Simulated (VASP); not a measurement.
All values below come from LDA (Ceperley-Alder, Perdew-Zunger), VASP's LDA PAW potentials (set 64) (plane waves; VASP).

The input files of a VASP run:

File KPOINTS:
```
kpoints
0
G
  8 8 7
0 0 0
```

**INCAR**
```
SYSTEM=SnO
PREC=Normal; ENCUT=500; LREAL=.FALSE.
LASPH=.TRUE.
EDIFF=1E-5; NELM=100; NELMIN=4
ALGO=Fast; LMAXMIX=4
ISMEAR=0; SIGMA=0.05
IBRION=2; NSW=20; ISIF=2
EDIFFG=-0.03
LWAVE=.FALSE.; LCHARG=.FALSE.
```

### POSCAR
```
SnO
1.0
  3.7694440914   0.0000000000   0.0000000000
  0.0000000000   3.7694440914   0.0000000000
  0.0000000000   0.0000000000   4.6383134541
Sn O
2 2
direct
  0.5000000000   0.0000000000   0.7620000000
  0.0000000000   0.5000000000   0.2380000000
  0.5000000000   0.5000000000   0.0000000000
  0.0000000000   0.0000000000   0.0000000000
```

POTCAR, in this order: Sn_d O (LDA.64 set). Program: vasp_std.

What VASP printed:

OSZICAR:
```
       N       E                     dE             d eps       ncg     rms          rms(c)
DAV:   1     0.395460248182E+03    0.39546E+03   -0.20396E+04  2928   0.255E+03
DAV:   2     0.230371746577E+02   -0.37242E+03   -0.36632E+03  3176   0.574E+02
DAV:   3    -0.271766244010E+02   -0.50214E+02   -0.49755E+02  3368   0.190E+02
DAV:   4    -0.291434314015E+02   -0.19668E+01   -0.19642E+01  3384   0.416E+01
DAV:   5    -0.291980289286E+02   -0.54598E-01   -0.54591E-01  3656   0.700E+00    0.115E+01
RMM:   6    -0.256566182392E+02    0.35414E+01   -0.14847E+01  3276   0.204E+01    0.428E+00
RMM:   7    -0.257227706492E+02   -0.66152E-01   -0.20889E+00  3526   0.940E+00    0.263E+00
RMM:   8    -0.256988193780E+02    0.23951E-01   -0.42887E-01  3363   0.409E+00    0.816E-01
RMM:   9    -0.256921816111E+02    0.66378E-02   -0.17158E-01  3854   0.206E+00    0.402E-01
RMM:  10    -0.256925020546E+02   -0.32044E-03   -0.12355E-02  3519   0.741E-01    0.250E-01
RMM:  11    -0.256925648554E+02   -0.62801E-04   -0.30024E-03  3262   0.465E-01    0.994E-02
RMM:  12    -0.256924425919E+02    0.12226E-03   -0.91779E-04  3501   0.319E-01    0.331E-02
RMM:  13    -0.256924755782E+02   -0.32986E-04   -0.33976E-04  3526   0.122E-01    0.389E-02
RMM:  14    -0.256924870209E+02   -0.11443E-04   -0.39458E-05  2416   0.507E-02    0.543E-02
RMM:  15    -0.256924711241E+02    0.15897E-04   -0.10860E-04  2816   0.609E-02    0.143E-02
RMM:  16    -0.256924795419E+02   -0.84178E-05   -0.35658E-05  2539   0.381E-02
   1 F= -.25692480E+02 E0= -.25692280E+02  d E =-.256925E+02
       N       E                     dE             d eps       ncg     rms          rms(c)
DAV:   1    -0.256847924669E+02    0.76787E-02   -0.18995E+01  3584   0.285E+01    0.841E-01
RMM:   2    -0.257144891508E+02   -0.29697E-01   -0.36591E-01  3203   0.615E+00    0.412E-01
RMM:   3    -0.257316004497E+02   -0.17111E-01   -0.18917E-01  3972   0.379E+00    0.254E-01
RMM:   4    -0.257326502971E+02   -0.10498E-02   -0.11855E-02  3689   0.956E-01    0.233E-01
RMM:   5    -0.257329700890E+02   -0.31979E-03   -0.35763E-03  3843   0.504E-01    0.111E-01
RMM:   6    -0.257330125970E+02   -0.42508E-04   -0.41621E-04  3623   0.173E-01    0.762E-02
RMM:   7    -0.257329632946E+02    0.49302E-04   -0.16184E-04  3247   0.145E-01    0.235E-02
RMM:   8    -0.257329625778E+02    0.71681E-06   -0.64166E-05  2746   0.690E-02
   2 F= -.25732963E+02 E0= -.25732759E+02  d E =-.404830E-01
```

**OUTCAR**
```
------------------------ aborting loop because EDIFF is reached ----------------------------------------
  FORCE on cell =-STRESS in cart. coord.  units (eV):
  Direction    XX          YY          ZZ          XY          YZ          ZX
  --------------------------------------------------------------------------------------
  Total        0.0869038      0.0869038      0.1164397      0.0000000      0.0000000      0.0000000
  in kB        2.1126855      2.1126855      2.8307200      0.0000000      0.0000000      0.0000000
  external PRESSURE =       2.3520304 kB  Pullay stress =       0.0000000 kB
  volume of cell :       65.90
      direct lattice vectors                 reciprocal lattice vectors
     3.769444091  0.000000000  0.000000000     0.265291108  0.000000000  0.000000000
     0.000000000  3.769444091  0.000000000     0.000000000  0.265291108  0.000000000
     0.000000000  0.000000000  4.638313454     0.000000000  0.000000000  0.215595606
 POSITION                                       TOTAL-FORCE (eV/Angst)
 -----------------------------------------------------------------------------------
      1.88472      0.00000      3.49084        -0.000000      0.000000     -0.006169
      3.76944      1.88472      1.14747         0.000000     -0.000000      0.006169
      1.88472      1.88472      4.63831         0.000000      0.000000      0.000000
      0.00000      0.00000      4.63831         0.000000     -0.000000      0.000000
 -----------------------------------------------------------------------------------
    total drift:                                0.000000     -0.000000      0.000000
  FREE ENERGIE OF THE ION-ELECTRON SYSTEM (eV)
  ---------------------------------------------------
  free  energy   TOTEN  =       -25.7329625778 eV

  energy  without entropy=      -25.7325549582  energy(sigma->0) =      -25.73275877

 reached required accuracy - stopping structural energy minimisation
```
(Selected blocks of OUTCAR.)

File CONTCAR:
```
SnO
   1.00000000000000
     3.7694440914000000    0.0000000000000000    0.0000000000000000
     0.0000000000000000    3.7694440914000000    0.0000000000000000
     0.0000000000000000    0.0000000000000000    4.6383134541000004
  Sn              O
     2     2
Direct
     0.5000000000000000    0.0000000000000000    0.7526095282780895
     1.0000000000000000    0.5000000000000000    0.2473904717219105
     0.5000000000000000    0.5000000000000000    1.0000000000000000
     0.0000000000000000    0.0000000000000000    1.0000000000000000
```

File OUTCAR:
```
 val. band max:        7.6271609695   @ k =   0.1250   0.0000   0.0000

 cond. band min:       7.7411285789   @ k =   0.5000   0.5000   0.1429


 Fermi energy:         7.6434364890

 k-point     1 :       0.0000    0.0000    0.0000
  band No.  band energies     occupation
      1     -14.3899      2.00000
      2     -13.9287      2.00000
      3     -13.9287      2.00000
      4     -13.9087      2.00000
      5     -13.8662      2.00000
      6     -13.8611      2.00000
      7     -13.7930      2.00000
      8     -13.7867      2.00000
      9     -13.7699      2.00000
     10     -13.7699      2.00000
     11     -12.6649      2.00000
     12      -9.6966      2.00000
     13      -0.2027      2.00000
     14       0.5836      2.00000
     15       1.0528      2.00000
     16       1.0528      2.00000
     17       3.9936      2.00000
     18       4.3104      2.00000
     19       4.3104      2.00000
     20       7.6194      1.50392
     21       9.9261      0.00000
     22      12.1042      0.00000
     23      12.1043      0.00000
     24      12.3378      0.00000

 k-point     2 :       0.1250    0.0000    0.0000
  band No.  band energies     occupation
      1     -14.3805      2.00000
      2     -13.9251      2.00000
      3     -13.9229      2.00000
      4     -13.9097      2.00000
      5     -13.8617      2.00000
      6     -13.8589      2.00000
      7     -13.8571      2.00000
      8     -13.7918      2.00000
      9     -13.7749      2.00000
     10     -13.7692      2.00000
     11     -12.5092      2.00000
     12      -9.7850      2.00000
     13      -0.2971      2.00000
     14       0.6286      2.00000
     15       1.1595      2.00000
     16       1.1607      2.00000
     17       3.7470      2.00000
     18       4.1589      2.00000
     19       4.1635      2.00000
     20       7.6272      1.35473
     21      10.3812      0.00000
     22      10.9773      0.00000
     23      12.2092      0.00000
     24      12.7378      0.00000
...
```

Unless said otherwise, spin-orbit coupling is left out, though it shifts the bands of the heavy elements here.

The compound is SnO in the litharge structure. This run relaxes the ions in a fixed cell. It comes out metallic at this level: the printed "val. band max" and "cond. band min" are only the mesh levels just below and above the Fermi energy, and their difference isn't a band gap. Symmetry was kept, so distortions that lower it aren't found.
